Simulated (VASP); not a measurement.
Consider the following.

```xyz
2
Lattice="0.0000 2.8662 2.7448 2.7466 0.0000 2.7448 2.7466 2.8662 0.0000" Properties=species:S:1:pos:R:3 pbc="T T T"
Ge     0.0000     0.0000     0.0000
Ge     1.4093     1.4331     1.3724
```

The numbers are results of PBE GGA, VASP's PBE PAW potentials (set 64) (plane waves; VASP), not measurements. Run with 400 eV cut-off, 7×7×7 Γ-centred mesh, Gaussian smearing of 0.050 eV, potentials Ge_d.

Task: Estimate the energy per atom (σ→0), pressure, largest force.

Result: 
| Property | Result |
|---|---|
| energy per atom (σ→0) | -4.449 eV/atom |
| pressure | 7.03 GPa |
| largest force | 0.456 eV/Å |

Total energies compare only between runs with the same potentials, cut-off and functional.

The compound is Ge in the diamond structure. The cell was not relaxed at this level, atoms are displaced from their ideal sites.
